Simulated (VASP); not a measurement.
Here is the system:

```
V
1.0
   -1.47586     1.47586     1.47586
    1.47586    -1.47586     1.47586
    1.47586     1.47586    -1.47586
V
1
Direct
  0.00000   0.00000   0.00000
```

All values below come from PBEsol GGA, VASP's PBE PAW potentials (set 64) (plane waves; VASP). Run with 480 eV cut-off, 20×20×20 Γ-centred mesh, first-order Methfessel-Paxton smearing of 0.10 eV, potentials V_sv.

Stress in GPa, positive for a compressed cell; the cube axes lie along x, y and z, and the ions stay on their sites.

| strain | σxx | σyy | σzz |
|---|---|---|---|
| none | 1.34 | 1.34 | 1.34 |
| εxx = +0.5 %, εyy = +0.5 % | -0.92 | -0.92 | -0.12 |
| εxx = -0.5 %, εyy = -0.5 % | 3.66 | 3.66 | 2.86 |
| εxx = +1.0 %, εyy = +1.0 % | -3.08 | -3.08 | -1.52 |
| εxx = -1.0 %, εyy = -1.0 % | 6.10 | 6.10 | 4.49 |
| εxx = +1.5 %, εyy = +1.5 % | -5.14 | -5.14 | -2.86 |
| εxx = -1.5 %, εyy = -1.5 % | 8.63 | 8.63 | 6.22 |
| εxx = +2.0 %, εyy = +2.0 % | -7.09 | -7.09 | -4.16 |
| εxx = -2.0 %, εyy = -2.0 % | 11.25 | 11.25 | 8.04 |

**Question.** Fit C11 and C12 to these rows, and predict the stress for εxx = -3.0 %, εyy = -3.0 %.

**Answer.** Least squares on Δσ_i = −C11 ε_i − C12 (ε_j + ε_k) over all components shown gives C11 = 307 GPa and C12 = 152 GPa, and so σxx, σyy, σzz = 15.10, 15.10, 10.44 GPa. The run gave 16.90, 16.90, 11.91 GPa; the difference holds the non-linear terms and numerical noise.

Left out are shears, moved atoms, failed runs and, from the fit, strains over 2.5 %.

The compound is V in the bcc structure. The run is not spin-polarised, so no magnetic state was tried.
